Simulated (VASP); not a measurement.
Calculation: PBE GGA, VASP's PBE PAW potentials (set 64) (plane waves; VASP).

VASP input:

**POSCAR**
```
V53
1.0
  8.9342515104   0.0000000000   0.0000000000
  0.0000000000   8.9342515104   0.0000000000
  0.0000000000   0.0000000000   8.9342515104
V
53
Cartesian
 -0.0249891015   0.0165104968  -0.0036362404
  2.9912588797   0.0281875635   0.0022692999
  5.9562331914  -0.0252392605  -0.0136515363
 -0.0000089343   2.9886500783   0.0179131743
 -0.0070223217  -0.0255966306   2.9655907751
  1.5131941783   1.4721412926   1.4862216730
  3.0035166728   2.9500630460   0.0059323430
  3.0046245200  -0.0159029677   2.9809398192
  4.4912571685   1.4674061393   1.4904207712
  5.9709389694   2.9880514834  -0.0019029956
  5.9387577955  -0.0005449893   2.9705582189
  7.4438754104   1.4811291496   1.5089682774
  0.0158404279   5.9451993908   0.0042795065
 -0.0132048237   2.9753023065   2.9694146348
  1.4983275838   4.4594780359   1.4866326486
  2.9910176549   5.9510334571   0.0239705968
 -0.0188423364   0.0142233284   5.9515873807
  1.4847028502   1.4969695776   4.4684748272
  4.4621047059   4.4377231335   4.4430836844
  4.4794728908   4.4685641697   1.5006058179
  5.9830270117   5.9669542933  -0.0263560420
  2.9668147676   0.0054588277   5.9405446458
  4.4945449731   1.5152847932   4.4876745337
  5.9545356837   2.9982186616   2.9563259563
  7.4339315885   4.4649457978   1.5033039619
  5.9553308320  -0.0214154009   5.9469415699
  7.4348518164   1.4772695530   4.4473989279
 -0.0050210493   5.9531062034   2.9942965252
  1.5065202924   7.4465288831   1.4867219911
  0.0164032858   3.0009257398   5.9664807779
  1.5067615172   4.4930172161   4.4400371046
  3.0002378025   5.9429926307   2.9766513785
  4.4846279539   7.4580183306   1.4682370247
  1.4984079921   1.4636358852   7.4367816147
  2.9965300881   2.9738192207   5.9620583234
  5.9696256345   5.9751112649   2.9934477713
  7.4161434938   7.4405071976   1.4868649391
  4.4409126613   1.4914839471   7.4515678010
  5.9755401090   3.0041420704   5.9342370642
  7.4293125805   4.4765156535   4.4454512610
  7.4289373419   1.4934584167   7.4257210114
  0.0166445106   5.9772197482   5.9286710255
  1.4909657606   7.4627177469   4.4951435679
  1.4757328617   4.4476133499   7.4674260974
  3.0022122720   5.9383289514   5.9527220306
  4.4800536171   7.4655767074   4.4475597444
  4.4768551551   4.4852801543   7.4481370484
  5.9363991531   5.9287782366   5.9432874610
  7.4633610130   7.4183591881   4.4381251748
  7.4370496423   4.4413951109   7.4245416902
  1.4609198727   7.4466718312   7.4568122066
  4.4628283802   7.4236571993   7.4352627920
  7.4505403621   7.4711963516   7.4742607998
```

File KPOINTS:
```
kpoints
0
Monkhorst
  2 2 2
```

INCAR:
```
ALGO  =  Fast
EDIFF  =  1E-5
EDIFFG  =  -0.03
ENCUT  =  400
GGA  =  PE
IBRION  =  2
ISIF  =  2
ISMEAR  =  1
ISYM  =  0
LASPH  =  .TRUE.
LCHARG  =  .FALSE.
LMAXMIX  =  4
LREAL  =  Auto
LWAVE  =  .FALSE.
NELM  =  100
NELMIN  =  4
NSW  =  60
PREC  =  Normal
SIGMA  =  0.1
SYSTEM  =  V53
```

POTCAR, in this order: V (PBE.64 set). Program: vasp_std.

Output of the run:

OSZICAR:
```
...
RMM:   3    -0.471848250764E+03    0.35601E-01   -0.14660E-01  1280   0.201E+00    0.609E-01
RMM:   4    -0.471857039673E+03   -0.87889E-02   -0.13808E-01  1693   0.106E+00    0.623E-01
RMM:   5    -0.471852870076E+03    0.41696E-02   -0.42332E-02  1438   0.798E-01    0.347E-01
RMM:   6    -0.471852049609E+03    0.82047E-03   -0.17973E-02  1399   0.589E-01    0.194E-01
RMM:   7    -0.471853459037E+03   -0.14094E-02   -0.18647E-02  1736   0.356E-01    0.250E-01
RMM:   8    -0.471852681087E+03    0.77795E-03   -0.39494E-03  1401   0.253E-01    0.887E-02
RMM:   9    -0.471852948419E+03   -0.26733E-03   -0.40469E-03  1851   0.130E-01    0.707E-02
RMM:  10    -0.471852965525E+03   -0.17105E-04   -0.85321E-04  1685   0.748E-02    0.591E-02
RMM:  11    -0.471852950509E+03    0.15016E-04   -0.33713E-04  1450   0.627E-02    0.417E-02
RMM:  12    -0.471852952211E+03   -0.17023E-05   -0.33300E-04  1584   0.564E-02    0.278E-02
RMM:  13    -0.471852957158E+03   -0.49469E-05   -0.14568E-04  1457   0.346E-02    0.263E-02
RMM:  14    -0.471852948154E+03    0.90039E-05   -0.42888E-05   998   0.301E-02
   9 F= -.47185295E+03 E0= -.47187642E+03  d E =-.697956E-01
       N       E                     dE             d eps       ncg     rms          rms(c)
DAV:   1    -0.471853600435E+03   -0.64328E-03   -0.10285E+00  1328   0.216E+00    0.261E-01
RMM:   2    -0.471856375594E+03   -0.27752E-02   -0.35634E-02  1284   0.943E-01    0.418E-01
RMM:   3    -0.471854545862E+03    0.18297E-02   -0.11006E-02  1303   0.515E-01    0.171E-01
RMM:   4    -0.471855222066E+03   -0.67620E-03   -0.11057E-02  1688   0.302E-01    0.173E-01
RMM:   5    -0.471854937213E+03    0.28485E-03   -0.38363E-03  1440   0.240E-01    0.115E-01
RMM:   6    -0.471854788302E+03    0.14891E-03   -0.13556E-03  1339   0.177E-01    0.422E-02
RMM:   7    -0.471854934970E+03   -0.14667E-03   -0.17170E-03  1822   0.898E-02    0.641E-02
RMM:   8    -0.471854899265E+03    0.35704E-04   -0.35007E-04  1540   0.587E-02    0.297E-02
RMM:   9    -0.471854904153E+03   -0.48879E-05   -0.22440E-04  1612   0.355E-02    0.174E-02
RMM:  10    -0.471854904084E+03    0.69573E-07   -0.49733E-05   985   0.210E-02
  10 F= -.47185490E+03 E0= -.47187720E+03  d E =-.717515E-01
       N       E                     dE             d eps       ncg     rms          rms(c)
DAV:   1    -0.471880416100E+03   -0.25512E-01   -0.87318E-01  1272   0.201E+00    0.406E-01
RMM:   2    -0.471905743007E+03   -0.25327E-01   -0.13306E-01  1276   0.185E+00    0.133E+00
RMM:   3    -0.471879903552E+03    0.25839E-01   -0.43748E-02  1272   0.126E+00    0.320E-01
RMM:   4    -0.471879057986E+03    0.84557E-03   -0.79128E-03  1350   0.394E-01    0.159E-01
RMM:   5    -0.471879507330E+03   -0.44934E-03   -0.81760E-03  1561   0.301E-01    0.183E-01
RMM:   6    -0.471879276304E+03    0.23103E-03   -0.33313E-03  1557   0.199E-01    0.113E-01
RMM:   7    -0.471879262248E+03    0.14056E-04   -0.19178E-03  1618   0.140E-01    0.936E-02
RMM:   8    -0.471879180093E+03    0.82155E-04   -0.10184E-03  1485   0.112E-01    0.433E-02
RMM:   9    -0.471879197792E+03   -0.17699E-04   -0.50155E-04  1692   0.585E-02    0.359E-02
RMM:  10    -0.471879187732E+03    0.10060E-04   -0.13277E-04  1416   0.404E-02    0.247E-02
RMM:  11    -0.471879183506E+03    0.42255E-05   -0.55583E-05  1046   0.256E-02
  11 F= -.47187918E+03 E0= -.47190154E+03  d E =-.242794E-01
       N       E                     dE             d eps       ncg     rms          rms(c)
DAV:   1    -0.471920797759E+03   -0.41610E-01   -0.52930E+00  1272   0.495E+00    0.998E-01
RMM:   2    -0.472075292679E+03   -0.15449E+00   -0.79123E-01  1273   0.451E+00    0.328E+00
RMM:   3    -0.471917855141E+03    0.15744E+00   -0.26476E-01  1272   0.311E+00    0.790E-01
RMM:   4    -0.471912835448E+03    0.50197E-02   -0.48599E-02  1354   0.968E-01    0.392E-01
RMM:   5    -0.471915566390E+03   -0.27309E-02   -0.49246E-02  1567   0.732E-01    0.447E-01
RMM:   6    -0.471914168022E+03    0.13984E-02   -0.19580E-02  1555   0.484E-01    0.273E-01
RMM:   7    -0.471914085209E+03    0.82813E-04   -0.11465E-02  1612   0.346E-01    0.224E-01
RMM:   8    -0.471913642672E+03    0.44254E-03   -0.61294E-03  1484   0.276E-01    0.111E-01
RMM:   9    -0.471913726790E+03   -0.84117E-04   -0.29869E-03  1690   0.148E-01    0.889E-02
RMM:  10    -0.471913669381E+03    0.57408E-04   -0.83952E-04  1507   0.988E-02    0.617E-02
RMM:  11    -0.471913653767E+03    0.15614E-04   -0.46200E-04  1679   0.622E-02    0.351E-02
RMM:  12    -0.471913658806E+03   -0.50385E-05   -0.19816E-04  1505   0.440E-02    0.284E-02
RMM:  13    -0.471913654727E+03    0.40785E-05   -0.70638E-05  1231   0.341E-02
  12 F= -.47191365E+03 E0= -.47193561E+03  d E =-.587506E-01
       N       E                     dE             d eps       ncg     rms          rms(c)
DAV:   1    -0.471919205817E+03   -0.55470E-02   -0.11106E+00  1272   0.226E+00    0.471E-01
RMM:   2    -0.471955535202E+03   -0.36329E-01   -0.17963E-01  1277   0.214E+00    0.159E+00
RMM:   3    -0.471918453108E+03    0.37082E-01   -0.59915E-02  1272   0.149E+00    0.367E-01
RMM:   4    -0.471917296862E+03    0.11562E-02   -0.10047E-02  1346   0.451E-01    0.178E-01
RMM:   5    -0.471917944888E+03   -0.64803E-03   -0.10961E-02  1572   0.338E-01    0.210E-01
RMM:   6    -0.471917621581E+03    0.32331E-03   -0.41458E-03  1538   0.226E-01    0.128E-01
RMM:   7    -0.471917629476E+03   -0.78950E-05   -0.26693E-03  1666   0.157E-01    0.109E-01
RMM:   8    -0.471917496001E+03    0.13347E-03   -0.11143E-03  1444   0.125E-01    0.457E-02
RMM:   9    -0.471917527942E+03   -0.31940E-04   -0.68170E-04  1740   0.626E-02    0.385E-02
RMM:  10    -0.471917514972E+03    0.12970E-04   -0.14461E-04  1400   0.440E-02    0.263E-02
RMM:  11    -0.471917512560E+03    0.24114E-05   -0.80746E-05  1199   0.274E-02
  13 F= -.47191751E+03 E0= -.47193902E+03  d E =-.626085E-01
       N       E                     dE             d eps       ncg     rms          rms(c)
DAV:   1    -0.471921503059E+03   -0.39881E-02   -0.27285E-01  1328   0.113E+00    0.207E-01
RMM:   2    -0.471927417867E+03   -0.59148E-02   -0.33492E-02  1276   0.930E-01    0.644E-01
RMM:   3    -0.471921526283E+03    0.58916E-02   -0.10801E-02  1272   0.612E-01    0.174E-01
RMM:   4    -0.471921280664E+03    0.24562E-03   -0.25917E-03  1362   0.220E-01    0.843E-02
RMM:   5    -0.471921425289E+03   -0.14462E-03   -0.26696E-03  1564   0.169E-01    0.103E-01
RMM:   6    -0.471921324317E+03    0.10097E-03   -0.85248E-04  1386   0.123E-01    0.582E-02
RMM:   7    -0.471921357583E+03   -0.33266E-04   -0.88128E-04  1770   0.778E-02    0.593E-02
RMM:   8    -0.471921314881E+03    0.42701E-04   -0.22424E-04  1408   0.590E-02    0.229E-02
RMM:   9    -0.471921323677E+03   -0.87961E-05   -0.15875E-04  1487   0.254E-02    0.177E-02
RMM:  10    -0.471921320052E+03    0.36251E-05   -0.22729E-05   724   0.201E-02
  14 F= -.47192132E+03 E0= -.47194262E+03  d E =-.380749E-02
       N       E                     dE             d eps       ncg     rms          rms(c)
DAV:   1    -0.471923476259E+03   -0.21526E-02   -0.28105E-01  1272   0.115E+00    0.212E-01
RMM:   2    -0.471929906215E+03   -0.64300E-02   -0.35055E-02  1277   0.950E-01    0.667E-01
RMM:   3    -0.471923483951E+03    0.64223E-02   -0.11382E-02  1272   0.631E-01    0.174E-01
RMM:   4    -0.471923250904E+03    0.23305E-03   -0.27500E-03  1368   0.223E-01    0.840E-02
RMM:   5    -0.471923428821E+03   -0.17792E-03   -0.29487E-03  1621   0.167E-01    0.107E-01
RMM:   6    -0.471923304085E+03    0.12474E-03   -0.78493E-04  1367   0.122E-01    0.586E-02
RMM:   7    -0.471923343190E+03   -0.39105E-04   -0.95690E-04  1793   0.786E-02    0.604E-02
RMM:   8    -0.471923299920E+03    0.43270E-04   -0.22682E-04  1408   0.595E-02    0.247E-02
RMM:   9    -0.471923307924E+03   -0.80041E-05   -0.16007E-04  1508   0.259E-02    0.193E-02
RMM:  10    -0.471923303453E+03    0.44714E-05   -0.22842E-05   725   0.202E-02
  15 F= -.47192330E+03 E0= -.47194434E+03  d E =-.579089E-02
```

### OUTCAR
```
------------------------ aborting loop because EDIFF is reached ----------------------------------------
  FORCE on cell =-STRESS in cart. coord.  units (eV):
  Direction    XX          YY          ZZ          XY          YZ          ZX
  --------------------------------------------------------------------------------------
  Total       -3.8515106     -3.8803655     -3.8500497      0.0546966      0.0211859     -0.1486232
  in kB       -8.6530090     -8.7178359     -8.6497269      0.1228843      0.0475974     -0.3339047
  external PRESSURE =      -8.6735239 kB  Pullay stress =       0.0000000 kB
  volume of cell :      713.14
      direct lattice vectors                 reciprocal lattice vectors
     8.934251510  0.000000000  0.000000000     0.111928794  0.000000000  0.000000000
     0.000000000  8.934251510  0.000000000     0.000000000  0.111928794  0.000000000
     0.000000000  0.000000000  8.934251510     0.000000000  0.000000000  0.111928794
 POSITION                                       TOTAL-FORCE (eV/Angst)
 -----------------------------------------------------------------------------------
      0.01623      0.00824      0.00691        -0.000302      0.011109      0.014065
      2.98123      0.02536      0.02413         0.005901     -0.004961     -0.011427
      5.94952      0.00951      0.00945        -0.008429      0.005894     -0.009665
      0.02981      2.97708      0.02280        -0.002985     -0.000492      0.004877
      0.02795      0.02554      2.97657        -0.002129     -0.008278     -0.003940
      1.57677      1.57751      1.57435         0.023187      0.005211      0.012803
      2.98121      2.97872      8.83000         0.007679     -0.002678     -0.010325
      2.97859      8.83296      2.97355         0.009564     -0.017279      0.005482
      4.38744      1.57693      1.57037        -0.013243      0.002528      0.020551
      5.93757      2.97486      0.02185        -0.006236      0.004675     -0.004808
      5.93487      0.02458      2.97299        -0.001111     -0.001986      0.002856
      7.45105      1.46768      1.46631        -0.004610      0.000543     -0.001952
      0.01605      5.94311      0.00923         0.005311     -0.005757      0.002083
      8.83263      2.97796      2.97838        -0.005851     -0.002431     -0.002415
      1.58711      4.37730      1.58468        -0.007733     -0.010259     -0.018476
      2.98399      5.92979      0.02070        -0.004329      0.010338      0.004631
      0.01627      0.00844      5.94225        -0.008841      0.011815     -0.005627
      1.58179      1.57886      4.38090        -0.006647     -0.000399     -0.014986
      4.37401      4.37513      4.37066         0.017210      0.003342      0.009629
      4.38334      4.37975      1.57691        -0.003848     -0.005200     -0.006680
      5.94637      5.94366      0.00709         0.007184     -0.007456      0.005413
      2.98075      0.02384      5.92968        -0.001677      0.000124     -0.000694
      4.37744      1.58121      4.37146        -0.000610      0.002036      0.006633
      6.06590      2.97778      2.97617        -0.000230      0.002618     -0.004878
      7.45020      4.48523      1.46603         0.000508      0.001358     -0.002624
      5.94660      0.01109      5.93926        -0.006949     -0.000253      0.000328
      7.44709      1.46896      4.48509         0.002310     -0.008461     -0.001428
      0.02801      5.93028      2.97482        -0.000305      0.006163     -0.001653
      1.47296      7.44624      1.46568         0.000531     -0.007329      0.007193
      0.02458      2.97602      5.93253         0.013605      0.004109     -0.003390
      1.58487      4.37216      4.37670        -0.016076      0.022024     -0.003681
      2.98221      6.06383      2.97750        -0.003870      0.009601     -0.006858
      4.49140      7.44434      1.46525        -0.004312      0.002864     -0.001802
      1.47307      1.46767      7.44692        -0.005366      0.000685     -0.013103
      2.98233      2.97793      6.06252        -0.002765      0.002708      0.004876
      5.93600      5.92956      2.97056        -0.005807      0.012153      0.015825
      7.44895      7.44401      1.50782         0.003394     -0.001157     -0.020854
      4.48997      1.46760      7.44530         0.005506      0.005501     -0.009298
      5.93205      2.97560      5.92595         0.012769      0.004691      0.013546
      7.44823      4.48658      4.48381        -0.001458     -0.009456     -0.000226
      7.44982      1.50777      7.44312        -0.006628     -0.010680     -0.005062
      0.01241      5.94280      5.94033         0.013371     -0.003240      0.001852
      1.46968      7.44710      4.48412         0.011731     -0.005525      0.000136
      1.47276      4.48778      7.44174        -0.003280     -0.011812      0.007748
      2.98135      5.93278      5.92735        -0.001742     -0.004925      0.011094
      4.49016      7.44560      4.48279        -0.001427     -0.001509     -0.005622
      4.49217      4.48696      7.44024        -0.011781     -0.011324      0.005437
      5.94642      5.94248      5.93903        -0.002763     -0.002048      0.000344
      7.44614      7.44410      4.44028         0.010425     -0.002872      0.018961
      7.44697      4.44465      7.44269         0.010012      0.008492     -0.002952
      1.51557      7.44342      7.44195        -0.023455     -0.001225      0.001752
      4.44998      7.44458      7.44187         0.005884      0.001140     -0.008688
      7.44704      7.44145      7.43963         0.010713      0.007272      0.004996
 -----------------------------------------------------------------------------------
    total drift:                                0.006904     -0.000542     -0.008585
  FREE ENERGIE OF THE ION-ELECTRON SYSTEM (eV)
  ---------------------------------------------------
  free  energy   TOTEN  =      -471.9233034526 eV

  energy  without entropy=     -471.9864224876  energy(sigma->0) =     -471.94434313

 reached required accuracy - stopping structural energy minimisation
```
(Selected blocks of OUTCAR.)

File CONTCAR:
```
V53
   1.00000000000000
     8.9342515103999993    0.0000000000000000    0.0000000000000000
     0.0000000000000000    8.9342515103999993    0.0000000000000000
     0.0000000000000000    0.0000000000000000    8.9342515103999993
  V
    53
Direct
     0.0018165399895987    0.0009221766650508    0.0007729122444611
     0.3336857213612843    0.0028384690409767    0.0027009260638811
     0.6659230343953103    0.0010647750720958    0.0010580963165227
     0.0033364247431698    0.3332206449516094    0.0025521734797751
     0.0031282249850786    0.0028587553966031    0.3331641437652340
     0.1764864756766327    0.1765693002195265    0.1762155112598282
     0.3336831119581172    0.3334045290427249    0.9883314260974347
     0.3333895019445345    0.9886624347364408    0.3328255408042243
     0.4910811760025126    0.1765043175877734    0.1757690703918884
     0.6645847596877043    0.3329721838391204    0.0024455397811159
     0.6642830911770463    0.0027514984733819    0.3327633267454624
     0.8339868591627236    0.1642752636579548    0.1641221613515978
     0.0017968024567655    0.6652048230024656    0.0010333477404391
     0.9886251288902834    0.3333198412187963    0.3333670359580312
     0.1776429503116022    0.4899455085744001    0.1773709686049465
     0.3339942540491438    0.6637139882159804    0.0023164089590262
     0.0018210366087842    0.0009444732852648    0.6651090686537969
     0.1770473268701779    0.1767200939361842    0.4903486378269168
     0.4895773354408598    0.4897033319092814    0.4892022727248638
     0.4906217752271825    0.4902204665357567    0.1765011777929568
     0.6655697642363262    0.6652672400391900    0.0007930929434229
     0.3336312541367172    0.0026684531603866    0.6637019439970592
     0.4899611903372002    0.1769827148978896    0.4892919907041817
     0.6789493364382144    0.3332991726227023    0.3331196732787491
     0.8338917462417589    0.5020263416166606    0.1640904175540764
     0.6655956771416698    0.0012418087669837    0.6647739394417409
     0.8335437099114106    0.1644187563870408    0.5020110322015451
     0.0031350335580722    0.6637693572138058    0.3329680530307491
     0.1648665075730499    0.8334486474085120    0.1640520503505946
     0.0027514271517536    0.3331027648495617    0.6640204094421011
     0.1773920950155206    0.4893700667472921    0.4898786983153819
     0.3337953727773563    0.6787170992083239    0.3332684757325772
     0.5027174229476378    0.8332363302748549    0.1640034151697742
     0.1648785908709501    0.1642747847018790    0.8335243686188961
     0.3338089374290165    0.3333165061105025    0.6785706847630918
     0.6644096879355479    0.6636889065567698    0.3324917504644275
     0.8337522280054978    0.8331986804222433    0.1687684674155686
     0.5025568729015085    0.1642667020466702    0.8333431071780665
     0.6639667961326289    0.3330552826700407    0.6632842300487375
     0.8336709977292471    0.5021780278418407    0.5018675310387881
     0.8338492828663987    0.1687627999958819    0.8330999893547383
     0.0013894623555155    0.6651704125753224    0.6648937137440919
     0.1644992336175136    0.8335443777615054    0.5019022219466254
     0.1648440227187083    0.5023114666217552    0.8329453235763857
     0.3336985726970043    0.6640488788129599    0.6634414588863112
     0.5025782854667189    0.8333770268378662    0.5017529520521049
     0.5028028835580810    0.5022196112479331    0.8327772438689212
     0.6655760047853948    0.6651346353478151    0.6647480198040820
     0.8334377120979716    0.8332086345437161    0.4969952116493384
     0.8335304096302637    0.4974847030736315    0.8330516430472662
     0.1696354339444637    0.8331325990881051    0.8329689118703333
     0.4980804911653233    0.8332630936394333    0.8329594558577605
     0.8335380256870537    0.8329122415495436    0.8327087760901029
```

The cell is a supercell with a defect, built from V (bcc): V into a V vacancy. The run is not spin-polarised, so no magnetic state was tried. The run is not spin-polarised, so no state with unpaired spins was tried.
